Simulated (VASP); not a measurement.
A convergence study with VASP on ZrN (rock salt): one setting is varied, all else stays as given below, so the limit is that of these other settings.

```xyz
2
Lattice="0.0000 2.2900 2.2900 2.2900 0.0000 2.2900 2.2900 2.2900 0.0000" Properties=species:S:1:pos:R:3 pbc="T T T"
Zr     0.0000     0.0000     0.0000
N      2.2900     2.2900     2.2900
```

Method: LDA (Ceperley-Alder, Perdew-Zunger), VASP's LDA PAW potentials (set 64) (plane waves; VASP). The tightest run used: 700 eV cut-off, 23×23×23 Γ-centred mesh, tetrahedra with Blöchl corrections, potentials Zr_sv N.

Problem. The settings run are 3×3×3 mesh; 4×4×4 mesh; 5×5×5 mesh; 6×6×6 mesh; 7×7×7 mesh; 8×8×8 mesh; 9×9×9 mesh; 10×10×10 mesh; 11×11×11 mesh; 12×12×12 mesh; 13×13×13 mesh; 14×14×14 mesh; 15×15×15 mesh; 16×16×16 mesh; 17×17×17 mesh; 18×18×18 mesh; 19×19×19 mesh; 20×20×20 mesh; 21×21×21 mesh; 22×22×22 mesh; 23×23×23 mesh. From which on does the stress (every component) stay within 0.5 GPa of the tightest run?

Solution. From 5×5×5 mesh on: it is off by 0.43 there and by no more than 0.5 in any finer run, while 4×4×4 mesh is off by 0.61.
```csv
setting,E (eV/atom),pressure (GPa),irreducible k-points,difference judged (GPa)
3×3×3 mesh,-11.3141,-10.40,4,1.44
4×4×4 mesh,-11.2489,-9.57,8,0.61
5×5×5 mesh,-11.2217,-9.39,10,0.43
6×6×6 mesh,-11.2087,-9.04,16,0.08
7×7×7 mesh,-11.1966,-8.85,20,0.11
8×8×8 mesh,-11.2014,-8.98,29,0.02
9×9×9 mesh,-11.1989,-8.95,35,0.01
10×10×10 mesh,-11.1998,-8.95,47,0.01
11×11×11 mesh,-11.1993,-8.96,56,0.00
12×12×12 mesh,-11.1993,-8.97,72,0.00
13×13×13 mesh,-11.2001,-8.97,84,0.01
14×14×14 mesh,-11.1992,-8.96,104,0.00
15×15×15 mesh,-11.1996,-8.97,120,0.01
16×16×16 mesh,-11.1996,-8.96,145,0.00
17×17×17 mesh,-11.1994,-8.96,165,0.00
18×18×18 mesh,-11.1996,-8.96,195,0.00
19×19×19 mesh,-11.1995,-8.96,220,0.00
20×20×20 mesh,-11.1996,-8.96,256,0.00
21×21×21 mesh,-11.1995,-8.96,286,0.00
22×22×22 mesh,-11.1995,-8.96,328,0.00
23×23×23 mesh,-11.1996,-8.96,364,0.00
```

The compound is ZrN in the rock salt structure. The cell was not relaxed at this level. The electron count is odd and the run is not spin-polarised, which forces a metal.
